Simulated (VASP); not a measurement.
# Mn monolayer on Al(111): relaxation and electronic structure, part 2 of 4

How does Mn monolayer on Al(111) behave as a surface?

VASP 6.6.1; PBE, spin-polarised from a ferromagnetic start; plane waves and PAW (Al, Mn).

Still holding for the runs below: The magnetic state follows from one typed start and may not be the lowest.

So far: The starting structure; Surface relaxation.

## Step 2: Surface relaxation (continued)

Relaxation path:

| step | energy less that of the first step (eV) | largest force (eV/Å) |
| --- | --- | --- |
| 1 | 0.0000 | 0.5709 |
| 2 | -0.0366 | 0.5186 |
| 3 | -0.1269 | 0.2588 |
| 4 | -0.1347 | 0.2671 |
| 5 | -0.1351 | 0.2563 |
| 6 | -0.1470 | 0.1656 |
| 7 | -0.1561 | 0.1292 |
| 8 | -0.1563 | 0.1327 |
| 9 | -0.1617 | 0.0926 |
| 10 | -0.1644 | 0.0740 |
| 11 | -0.1645 | 0.0824 |
| 12 | -0.1681 | 0.0837 |
| 13 | -0.1700 | 0.0932 |
| 14 | -0.1702 | 0.0964 |
| 15 | -0.1729 | 0.0745 |
| 16 | -0.1767 | 0.0388 |
| 17 | -0.1768 | 0.0399 |
| 18 | -0.1768 | 0.0392 |
| 19 | -0.1771 | 0.0113 |

The atoms that moved most (Å):

| atom | dx | dy | dz | length |
| --- | --- | --- | --- | --- |
| Mn10 | -0.003 | 0.002 | -0.233 | 0.233 |
| Mn9 | -0.003 | 0.002 | -0.233 | 0.233 |
| Al1 | -0.003 | 0.002 | 0.082 | 0.082 |
| Al2 | -0.003 | 0.002 | 0.082 | 0.082 |
| Al3 | 0.003 | -0.001 | 0.082 | 0.082 |
| Al4 | 0.003 | -0.001 | 0.082 | 0.082 |
| Al5 | 0.005 | -0.003 | 0.042 | 0.042 |
| Al6 | 0.005 | -0.003 | 0.042 | 0.042 |

The relaxed structure:

```xyz
10
Lattice="5.7276 0.0000 0.0000 1.4319 2.4801 0.0000 0.0000 0.0000 26.3531" Properties=species:S:1:pos:R:3
Al    2.8610    1.6550    8.5823
Al    5.7248    1.6550    8.5823
Al    0.0026   -0.0015   10.9198
Al    2.8664   -0.0015   10.9198
Al    1.4371    0.8237   13.2181
Al    4.3009    0.8237   13.2181
Al    2.8620    1.6544   15.5428
Al    5.7258    1.6544   15.5428
Mn   -0.0032    0.0018   17.6198
Mn    2.8606    0.0018   17.6198
```

This step gave:

| Quantity | Value |
| --- | --- |
| electronic cycles | 195 |
| electrons | 38 |
| free energy (TOTEN) | -45.25 eV |
| energy at zero smearing | -45.14 eV |
| Fermi energy | 0.9978 eV |
| moment of the cell, from the last line of the log | 7.589 μB |
| labelled metallic, from the levels on this mesh | yes |
| dipole moment | 0, 0, -0.004532 e·Å |

Spin moment in the PAW sphere by atom:

| atom | spin moment in the PAW sphere (μB) |
| --- | --- |
| Al1 | 0.01 |
| Al2 | 0.01 |
| Al3 | 0.00 |
| Al4 | 0.00 |
| Al5 | 0.00 |
| Al6 | 0.00 |
| Al7 | -0.03 |
| Al8 | -0.03 |
| Mn9 | 3.52 |
| Mn10 | 3.52 |

The run ended after 19 ionic steps, 0.177 eV below its first step, once the forces on the free atoms met EDIFFG = -0.03.

Only the dipole across the slab is computed (IDIPOL = 3); zeros along the plane are no results.

## Step 3: Vacuum level and density of states

A static run writes the electrostatic potential without exchange and correlation (LVHAR), which is flat in the vacuum and gives the level to count from. The dipole correction cancels the field that unlike faces would set up across the vacuum.

Contents of INCAR:

```
SYSTEM = MnAl4
PREC = Normal
ENCUT = 300
EDIFF = 1E-06
NELM = 120
ISMEAR = -1
SIGMA = 0.1
LREAL = .FALSE.
ALGO = Fast
GGA = PE
NBANDS = 53
ISPIN = 2
MAGMOM = 0 0 0 0 0 0 0 0 4 4
LASPH = .TRUE.
LMAXMIX = 4
LORBIT = 11
LWAVE = .TRUE.
LCHARG = .TRUE.
IDIPOL = 3
LDIPOL = .TRUE.
DIPOL = 0.5 0.5 0.5
LVHAR = .TRUE.
LVACPOTAV = .TRUE.
LELF = .TRUE.
NEDOS = 1500
```

Contents of POSCAR:

```
MnAl4
1.0
    5.7275649276      0.0000000000      0.0000000000
    1.4318912319      2.4801083646      0.0000000000
    0.0000000000      0.0000000000     26.3530743609
Al Mn
8 2
Direct
    0.3326800157      0.6673199843      0.3256641763
    0.8326800157      0.6673199843      0.3256641763
    0.0006038486      0.9993961514      0.4143649601
    0.5006038486      0.9993961514      0.4143649601
    0.1678772803      0.3321227197      0.5015759886
    0.6678772803      0.3321227197      0.5015759886
    0.3329159411      0.6670840589      0.5897891003
    0.8329159411      0.6670840589      0.5897891003
    0.9992562442      0.0007437558      0.6686057747
    0.4992562442      0.0007437558      0.6686057747
```

Contents of KPOINTS:

```
Automatic mesh
0
Gamma
6 11 1
0 0 0
```

Potentials, in the order of the species: Al and Mn (PBE family, release 64).

Started as:

```console
$ mpirun -np 4 vasp_std
```

The program printed:

```text
[banner, memory and clock lines left out]
running    4 mpi-ranks, on    1 nodes
 distrk:  each k-point on    4 cores,    1 groups
 distr:  one band on    1 cores,    4 groups

 POSCAR found type information on POSCAR AlMn
 POSCAR found :  2 types and      10 ions
 LDA part: xc-table for (Slater+PW92), standard interpolation
 [... a notice as in an earlier step ...]

|                                                                             |
|           W    W    AA    RRRRR   N    N  II  N    N   GGGG   !!!           |
|           W    W   A  A   R    R  NN   N  II  NN   N  G    G  !!!           |
|           W    W  A    A  R    R  N N  N  II  N N  N  G       !!!           |
|           W WW W  AAAAAA  RRRRR   N  N N  II  N  N N  G  GGG   !            |
|           WW  WW  A    A  R   R   N   NN  II  N   NN  G    G                |
|           W    W  A    A  R    R  N    N  II  N    N   GGGG   !!!           |
|                                                                             |
|     The number of bands has been changed from the values supplied in        |
|     The orbitals not found in the WAVECAR file will be initialized with     |
|     random numbers, which is usually adequate. For correlated               |
|     calculations, however, you should redo the groundstate calculation.     |
|     I found NBANDS = 53. Now, NBANDS = 56.                                  |
|                                                                             |

 POSCAR, INCAR and KPOINTS ok, starting setup
 FFT: planning ... GRIDC
 FFT: planning ... GRID_SOFT
 FFT: planning ... GRID
 WAVECAR not read
 entering main loop
       N       E                     dE             d eps       ncg     rms          rms(c)
DAV:   1     0.870532214752E+02    0.87053E+02   -0.83397E+03  7624   0.338E+02
DAV:   2    -0.447529249652E+02   -0.13181E+03   -0.11558E+03  8560   0.917E+01
DAV:   3    -0.518366027132E+02   -0.70837E+01   -0.68156E+01 10120   0.259E+01
DAV:   4    -0.520819978989E+02   -0.24540E+00   -0.24502E+00 10512   0.548E+00
DAV:   5    -0.520926052533E+02   -0.10607E-01   -0.10606E-01 11376   0.100E+00    0.243E+01
RMM:   6    -0.330738324583E+03   -0.27865E+03   -0.19838E+02 13106   0.655E+01    0.137E+02
RMM:   7    -0.114260481268E+03    0.21648E+03   -0.24954E+01 10728   0.273E+01    0.689E+01
RMM:   8    -0.370953830287E+02    0.77165E+02   -0.15980E+01  9417   0.185E+01    0.143E+01
RMM:   9    -0.404113773624E+02   -0.33160E+01   -0.20703E+00  9549   0.377E+00    0.810E+00
RMM:  10    -0.440041198151E+02   -0.35927E+01   -0.46291E-01  9983   0.173E+00    0.103E+01
RMM:  11    -0.430941860278E+02    0.90993E+00   -0.23655E-01  9883   0.128E+00    0.571E+00
RMM:  12    -0.446867545784E+02   -0.15926E+01   -0.30050E+00 11504   0.247E+00    0.296E+00
RMM:  13    -0.449411877364E+02   -0.25443E+00   -0.18320E-01 10608   0.105E+00    0.288E+00
RMM:  14    -0.451516671974E+02   -0.21048E+00   -0.20538E-01 10672   0.877E-01    0.190E+00
RMM:  15    -0.452248229200E+02   -0.73156E-01   -0.31379E-02 10335   0.503E-01    0.191E+00
RMM:  16    -0.452593707266E+02   -0.34548E-01   -0.17790E-02 10594   0.308E-01    0.139E+00
RMM:  17    -0.452709871478E+02   -0.11616E-01   -0.48994E-03 11034   0.185E-01    0.116E+00
RMM:  18    -0.452651610478E+02    0.58261E-02   -0.17173E-03 10610   0.101E-01    0.958E-01
RMM:  19    -0.452594779432E+02    0.56831E-02   -0.93260E-04 10546   0.850E-02    0.782E-01
RMM:  20    -0.452555427939E+02    0.39351E-02   -0.64894E-04 10290   0.573E-02    0.645E-01
RMM:  21    -0.452543477954E+02    0.11950E-02   -0.15726E-04 10494   0.321E-02    0.600E-01
RMM:  22    -0.452519244737E+02    0.24233E-02   -0.19006E-04 10321   0.356E-02    0.525E-01
RMM:  23    -0.452488254052E+02    0.30991E-02   -0.45639E-04 10806   0.476E-02    0.396E-01
RMM:  24    -0.452455655813E+02    0.32598E-02   -0.12261E-03 11727   0.700E-02    0.152E-01
RMM:  25    -0.452449942068E+02    0.57137E-03   -0.28683E-04 11038   0.314E-02    0.678E-02
RMM:  26    -0.452450459917E+02   -0.51785E-04   -0.14197E-04 11107   0.229E-02    0.434E-02
RMM:  27    -0.452451287365E+02   -0.82745E-04   -0.25084E-05 10165   0.164E-02    0.229E-02
RMM:  28    -0.452451614615E+02   -0.32725E-04   -0.79612E-06 10136   0.949E-03    0.133E-02
RMM:  29    -0.452451467701E+02    0.14691E-04   -0.45887E-06  9997   0.634E-03    0.115E-02
RMM:  30    -0.452452581519E+02   -0.11138E-03   -0.28916E-06  9619   0.411E-03    0.565E-03
RMM:  31    -0.452453499233E+02   -0.91771E-04   -0.10384E-06  9386   0.325E-03    0.114E-02
RMM:  32    -0.452453985850E+02   -0.48662E-04   -0.57100E-07  9064   0.284E-03    0.795E-03
RMM:  33    -0.452454202563E+02   -0.21671E-04   -0.41932E-07  8960   0.126E-03    0.579E-03
RMM:  34    -0.452454391635E+02   -0.18907E-04   -0.18694E-07  8885   0.107E-03    0.328E-03
RMM:  35    -0.452454532181E+02   -0.14055E-04   -0.13302E-07  8558   0.884E-04    0.248E-03
RMM:  36    -0.452454699048E+02   -0.16687E-04   -0.14336E-07  8600   0.930E-04    0.224E-03
RMM:  37    -0.452454784015E+02   -0.84967E-05   -0.20165E-07  8431   0.139E-03    0.195E-03
RMM:  38    -0.452454828220E+02   -0.44205E-05   -0.47460E-08  7825   0.577E-04    0.176E-03
RMM:  39    -0.452454854100E+02   -0.25879E-05   -0.17247E-08  7339   0.430E-04    0.154E-03
RMM:  40    -0.452454861311E+02   -0.72118E-06   -0.16027E-08  7269   0.494E-04
|                                                                             |
|           W    W    AA    RRRRR   N    N  II  N    N   GGGG   !!!           |
|           W    W   A  A   R    R  NN   N  II  NN   N  G    G  !!!           |
|           W    W  A    A  R    R  N N  N  II  N N  N  G       !!!           |
|           W WW W  AAAAAA  RRRRR   N  N N  II  N  N N  G  GGG   !            |
|           WW  WW  A    A  R   R   N   NN  II  N   NN  G    G                |
|           W    W  A    A  R    R  N    N  II  N    N   GGGG   !!!           |
|                                                                             |
|     Did not find any points to average over, which means that no vacuum     |
|     field-free region was found. Please increase the size of  your cell     |
|     in the dimension of the dipole correction to obtain accurate            |
|     workfunction values.                                                    |
|                                                                             |

   1 F= -.45245486E+02 E0= -.45138452E+02  d E =-.214068E+00  mag=     7.5896
 writing wavefunctions
```

Wall time 1.8 min (4 MPI ranks of AMD EPYC 9R45, shared host); peak memory 0.87 GiB; 7.2 min of CPU time.

OUTCAR, selected parts (step 3):

```text
The static configuration has the point symmetry C_1h.

 Found     34 irreducible k-points:

   k-points           NKPTS =     34   k-points in BZ     NKDIM =     34   number of bands    NBANDS=     56

   NELECT =      38.0000    total number of electrons

 dipolmoment           0.000000      0.000000     -0.004178 electrons x Angstroem

 E-fermi :   0.9977

 spin component 1
 k-point     1 :       0.0000    0.0000    0.0000
  band No.  band energies     occupation
    ...
     20      -0.6023      1.00000
     21      -0.3835      1.00000
     22       0.2183      0.99959
     23       0.3522      0.99843
     24       0.6196      0.97772
     25       1.1943      0.12282
     26       2.1604      0.00001
     27       3.1737      0.00000
     28       3.2220      0.00000
     29       4.4679      0.00000
    ...

 k-point     2 :       0.1667    0.0000    0.0000
  band No.  band energies     occupation
    ...
     20      -0.4932      1.00000
     21      -0.3293      1.00000
     22       0.1116      0.99986
     23       0.4972      0.99334
     24       0.8563      0.80439
     25       1.0810      0.30306
     26       2.5096      0.00000
     27       3.3486      0.00000
     28       3.3799      0.00000
     29       4.6310      0.00000
    ...

 k-point     3 :       0.3333    0.0000    0.0000
  band No.  band energies     occupation
    ...
     18      -0.7552      1.00000
     19      -0.6743      1.00000
     20      -0.1664      0.99999
     21      -0.1581      0.99999
     22       0.4653      0.99515
     23       1.2598      0.06782
     24       1.4512      0.01061
     25       1.8698      0.00016
     26       3.1312      0.00000
     27       3.6518      0.00000
    ...

 k-point     4 :       0.5000    0.0000    0.0000
  band No.  band energies     occupation
    ...
     18      -0.7544      1.00000
     19      -0.5178      1.00000
     20      -0.5178      1.00000
     21       0.4341      0.99645
     22       0.4341      0.99645
     23       2.1936      0.00001
     24       2.1936      0.00001
     25       3.3044      0.00000
     26       3.3044      0.00000
     27       4.2559      0.00000
    ...

  Total       -2.4500832     -2.5727080     -0.1791837     -0.1061962      0.0034745     -0.0060168
  in kB      -10.4862317    -11.0110596     -0.7668973     -0.4545143      0.0148705     -0.0257515
  external PRESSURE =      -7.4213962 kB  Pullay stress =       0.0000000 kB

 POSITION                                       TOTAL-FORCE (eV/Angst)
 -----------------------------------------------------------------------------------
      2.86098      1.65503      8.58225         0.000899     -0.000519     -0.005415
      5.72476      1.65503      8.58225         0.000899     -0.000519     -0.005415
      1.43449      2.47861     10.91979         0.000460     -0.000265      0.011237
      4.29827      2.47861     10.91979         0.000460     -0.000265      0.011237
      1.43709      0.82370     13.21807        -0.001199      0.000692      0.000660
      4.30087      0.82370     13.21807        -0.001199      0.000692      0.000660
      2.86199      1.65444     15.54276         0.000130     -0.000075     -0.000700
      5.72577      1.65444     15.54276         0.000130     -0.000075     -0.000700
      5.72437      0.00184     17.61982        -0.000290      0.000167     -0.005783
      2.86059      0.00184     17.61982        -0.000290      0.000167     -0.005783
 -----------------------------------------------------------------------------------
    total drift:                               -0.001555      0.001078      0.000763

  FREE ENERGIE OF THE ION-ELECTRON SYSTEM (eV)
  ---------------------------------------------------
  free  energy   TOTEN  =       -45.2454861311 eV

  energy  without entropy=      -45.0314180964  energy(sigma->0) =      -45.13845211

 vacuum level on the upper side and lower side of the slab         4.954         5.007

 total charge
# of ion       s       p       d       tot
------------------------------------------
    1        0.455   0.307   0.000   0.763
    2        0.455   0.307   0.000   0.763
    3        0.428   0.349   0.000   0.777
    4        0.428   0.349   0.000   0.777
    5        0.431   0.345   0.000   0.776
    6        0.431   0.345   0.000   0.776
    7        0.426   0.361   0.000   0.788
    8        0.426   0.361   0.000   0.788
    9        0.323   0.231   4.973   5.528
   10        0.323   0.231   4.973   5.528
--------------------------------------------------
tot          4.129   3.187   9.946  17.263

[... 7 parts as in an earlier step ...]

[... 10 further parts left out ...]
```

With spin, VASP writes an ELF for each channel.

Numbers from this step:

```yaml
electronic_cycles: 40
fermi_energy: 0.9977 eV
moment_of_the_cell_from_the_last_line_of_the_log: 7.590 μB
dos_at_the_fermi_level: 6.466 states/eV/cell
dipole_moment: 0, 0, -0.004178 e·Å
vacuum_levels: 4.954, 5.007 eV
work_functions_of_the_upper_and_lower_face: 3.956, 4.009 eV
```

The density of states has structure finer than the step of the table below, so its rows give means over 1 eV, whole bins alone (the curve runs from -12.0 to 7.92 eV). Peaks (eV: height): total up -2.4: 6.60, 4.8: 3.97; total down 0.4: 5.55, 1.9: 4.75, 4.9: 3.76, 6.1: 4.48; Al s up -7.7: 0.212, -6.0: 0.236, -5.2: 0.208, 1.4: 0.208; Al s down -8.5: 0.202, -7.7: 0.217, -6.3: 0.246, -5.1: 0.221; Al p up -2.8: 0.291, 1.4: 0.304, 4.9: 0.428, 6.9: 0.508.

Means over bins of 0.076 eV. The density of states by energy, zero at the Fermi level; means over each step; 7 of 12 lines; values in states/eV/cell:

| energy (eV) | total up | total down | Al s up | Al s down | Al p up | Al p down | Mn s up |
| --- | --- | --- | --- | --- | --- | --- | --- |
| -11 | 0.105 | 0.101 | 0.0275 | 0.0264 | 7.9e-4 | 7.2e-4 | 3.4e-4 |
| -10 | 0.422 | 0.417 | 0.104 | 0.103 | 0.00922 | 0.00900 | 0.00287 |
| -9 | 0.641 | 0.634 | 0.146 | 0.146 | 0.0238 | 0.0235 | 0.00648 |
| -8 | 0.880 | 0.874 | 0.183 | 0.185 | 0.0450 | 0.0449 | 0.0162 |
| -7 | 0.963 | 0.927 | 0.181 | 0.179 | 0.0644 | 0.0632 | 0.0192 |
| -6 | 1.28 | 1.24 | 0.208 | 0.215 | 0.0999 | 0.0992 | 0.0405 |
| -5 | 1.49 | 1.31 | 0.200 | 0.197 | 0.132 | 0.127 | 0.0502 |
| -4 | 2.27 | 1.58 | 0.183 | 0.180 | 0.178 | 0.180 | 0.0790 |
| -3 | 4.49 | 1.71 | 0.140 | 0.154 | 0.242 | 0.214 | 0.0495 |
| -2 | 5.85 | 2.13 | 0.119 | 0.146 | 0.205 | 0.251 | 0.0388 |
| -1 | 3.09 | 2.76 | 0.158 | 0.150 | 0.213 | 0.243 | 0.0257 |
| 0 | 2.36 | 4.08 | 0.155 | 0.140 | 0.253 | 0.253 | 0.0259 |
| 1 | 2.27 | 4.34 | 0.173 | 0.143 | 0.263 | 0.244 | 0.0202 |
| 2 | 2.13 | 4.33 | 0.163 | 0.167 | 0.262 | 0.258 | 0.0191 |
| 3 | 2.38 | 3.32 | 0.170 | 0.178 | 0.290 | 0.304 | 0.0312 |
| 4 | 3.07 | 2.86 | 0.182 | 0.167 | 0.337 | 0.319 | 0.0697 |
| 5 | 3.48 | 3.33 | 0.158 | 0.170 | 0.383 | 0.368 | 0.0651 |
| 6 | 3.94 | 4.05 | 0.144 | 0.147 | 0.454 | 0.458 | 0.0486 |
| 7 | 3.99 | 4.13 | 0.116 | 0.122 | 0.447 | 0.454 | 0.0452 |

The planar average of the electrostatic potential oscillates, so the rows of the table below give means over windows of 2.24 Å about each position, cut where the curve ends. Its maxima inside the range that stand out by 2 % of the span (Å: eV): 9.8: -0.489, 12.1: -0.730, 14.4: -0.516, 16.6: -1.27. Its minima: 8.6: -18.0, 10.9: -18.1, 13.2: -18.0, 15.5: -17.9, 17.6: -8.63.

Zero at the Fermi level. Table of planar average of the electrostatic potential by height; means over each step:

| height (Å) | planar average of the electrostatic potential (eV) |
| --- | --- |
| 1.12 | 4.02 |
| 3.36 | 4.02 |
| 5.60 | 3.93 |
| 7.84 | -5.78 |
| 10.08 | -7.72 |
| 12.32 | -7.95 |
| 14.56 | -7.63 |
| 16.80 | -6.41 |
| 19.04 | 0.854 |
| 21.28 | 3.95 |
| 23.52 | 3.97 |
| 25.76 | 3.97 |

Density of states in the PAW spheres, an atom over height of the layer and energy from the Fermi level.

Values in states/eV, 22 rows by 5 columns, each cell a mean:
```
0.11 0.09 0.10 0.08 1.50
0.12 0.11 0.10 0.10 1.05
0.11 0.10 0.09 0.09 0.80
0.11 0.09 0.09 0.09 1.05
0.10 0.09 0.10 0.08 1.12
0.09 0.09 0.09 0.08 1.56
0.10 0.09 0.09 0.09 2.28
0.09 0.09 0.09 0.09 2.26
0.10 0.10 0.10 0.10 1.64
0.10 0.09 0.09 0.10 1.09
0.09 0.09 0.09 0.09 0.74
0.09 0.09 0.09 0.10 0.38
0.09 0.09 0.09 0.09 0.22
0.08 0.08 0.08 0.09 0.13
0.09 0.08 0.08 0.09 0.10
0.07 0.07 0.07 0.08 0.07
0.07 0.08 0.08 0.08 0.06
0.08 0.08 0.08 0.09 0.06
0.06 0.06 0.06 0.07 0.03
0.06 0.05 0.06 0.06 0.03
0.06 0.06 0.07 0.07 0.02
0.06 0.05 0.06 0.07 0.02
```
Columns: height of the layer (Å) from 8.6 to 17.6; rows upwards: energy from the Fermi level (eV) from -7.9 to 0.5.

Spin density in the ca plane at fractional y = 0.001, with atoms of Al and Mn within 0.2 Å of it.

Values in e/Å³, 8 rows by 16 columns, each cell a mean:
```
0.0 0.0 0.0 0.0 0.0 0.0 0.0 0.0 0.5 1.5 0.1 0.0 0.0 0.0 0.0 0.0
0.0 0.0 0.0 0.0 0.0 0.0 0.0 0.0 0.0 0.1 0.0 0.0 0.0 0.0 0.0 0.0
0.0 0.0 0.0 0.0 0.0 0.0 0.0 0.0 0.1 0.2 0.0 0.0 0.0 0.0 0.0 0.0
0.0 0.0 0.0 0.0 0.0 0.0 0.0 0.0 0.8 2.2 0.1 0.0 0.0 0.0 0.0 0.0
0.0 0.0 0.0 0.0 0.0 0.0 0.0 0.0 0.5 1.5 0.1 0.0 0.0 0.0 0.0 0.0
0.0 0.0 0.0 0.0 0.0 0.0 0.0 0.0 0.0 0.1 0.0 0.0 0.0 0.0 0.0 0.0
0.0 0.0 0.0 0.0 0.0 0.0 0.0 0.0 0.1 0.2 0.0 0.0 0.0 0.0 0.0 0.0
0.0 0.0 0.0 0.0 0.0 0.0 0.0 0.0 0.8 2.2 0.1 0.0 0.0 0.0 0.0 0.0
```
Columns run along c (16.0 Å, from fractional 0.33 to 0.93 of the cell), rows up along a (5.7 Å). Atoms in or near the plane, at fractional coordinates: Al at (0.41, 0.00), Al at (0.41, 0.50), Mn at (0.67, 0.00), Mn at (0.67, 0.50).

Electrostatic potential energy in the ca plane at fractional y = 0.001, with atoms of Al and Mn within 0.2 Å of it. With pseudopotentials it is smooth inside the atoms' cores, unlike the true potential.

Values in eV, 8 rows by 16 columns, each cell a mean:
```
  0  -4 -28  -9   0   1   1   0 -10 -20   0   5   5   5   5   5
 -8   0  -3   0  -7  -4  -4  -7   0  -2   3   5   5   5   5   5
 -6   0  -8  -1  -5  -3  -2  -5  -2  -5   3   5   5   5   5   5
  1  -5 -31 -12   1   2   2   1 -13 -24  -1   4   5   5   5   5
  0  -4 -28  -9   0   1   1   0 -11 -20   0   5   5   5   5   5
 -8   0  -3   0  -7  -4  -4  -7   0  -2   3   5   5   5   5   5
 -6   0  -8  -1  -5  -3  -2  -5  -2  -5   3   5   5   5   5   5
  1  -5 -31 -12   1   2   2   1 -13 -24  -1   4   5   5   5   5
```
Columns run along c (16.0 Å, from fractional 0.33 to 0.93 of the cell; values clipped at the 3rd and 97th percentile), rows up along a (5.7 Å). Atoms in or near the plane, at fractional coordinates: Al at (0.41, 0.00), Al at (0.41, 0.50), Mn at (0.67, 0.00), Mn at (0.67, 0.50).

(Continued in part 3 of 4.)

[Lines on the potential files, build, host, timing and source positions are cut from VASP's logs without a mark.]

[Logs are printed without paths, hosts, clocks, repeated set-up lines and the standing remarks that a program may print on its own settings, such as how far it seeks lower states.]

[Hosts, paths, dates, database ids (printed as entryN), source tags and the programs' standing remarks are cut or masked in the printed files.]

[In band tables of VASP the shares of atoms and orbitals are scaled to a sum of 1 inside the atoms' spheres.]

[Runs that stopped without an error message from VASP are left out.]
